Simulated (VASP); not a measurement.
OSZICAR of a VASP run on KTaO$_{3}$ (cubic perovskite):

**OSZICAR**
```
       N       E                     dE             d eps       ncg     rms          rms(c)
DAV:   1     0.380867381416E+03    0.38087E+03   -0.24513E+04   920   0.196E+03
DAV:   2    -0.279520449858E+02   -0.40882E+03   -0.39973E+03  1131   0.494E+02
DAV:   3    -0.486392907220E+02   -0.20687E+02   -0.20640E+02  1144   0.108E+02
DAV:   4    -0.491245956001E+02   -0.48530E+00   -0.48501E+00  1590   0.146E+01
DAV:   5    -0.491276480729E+02   -0.30525E-02   -0.30520E-02  1180   0.108E+00    0.403E+01
DAV:   6    -0.408872167951E+02    0.82404E+01   -0.41063E+01  1118   0.476E+01    0.164E+01
DAV:   7    -0.408022787560E+02    0.84938E-01   -0.18859E+00  1210   0.977E+00    0.102E+01
DAV:   8    -0.407626412764E+02    0.39637E-01   -0.28416E-01  1208   0.474E+00    0.129E+00
DAV:   9    -0.407573957379E+02    0.52455E-02   -0.28325E-02  1229   0.113E+00    0.196E-01
DAV:  10    -0.407573701001E+02    0.25638E-04   -0.42294E-03  1280   0.560E-01    0.653E-02
DAV:  11    -0.407573970958E+02   -0.26996E-04   -0.42831E-04  1293   0.172E-01    0.398E-02
DAV:  12    -0.407574189719E+02   -0.21876E-04   -0.68839E-05  1312   0.659E-02    0.919E-03
DAV:  13    -0.407574190871E+02   -0.11523E-06   -0.46899E-06  1061   0.185E-02
   1 F= -.33277073E+02 E0= -.33277073E+02  d E =-.332771E+02
```

Which electronic solver shows in the log?

It is blocked Davidson (ALGO = Normal, or the opening steps of other solvers). The INCAR had ALGO = Normal.

Can the final energy be trusted as converged?

The calculation finished and met its thresholds. It stopped with EDIFF = 1E-6, NELM = 100, NSW = 40 and EDIFFG = -0.02 after 1 ionic step (PBE GGA, plane waves, VASP's PBE PAW potentials (set 64)).

The compound is KTaO3 in the cubic perovskite structure. This run is itself a relaxation under an external pressure of 20 GPa (PSTRESS = 200), so the F and E0 of the last line include the PV term: -33.277 eV is the enthalpy, and the energy is the -40.757 eV of the last DAV line.
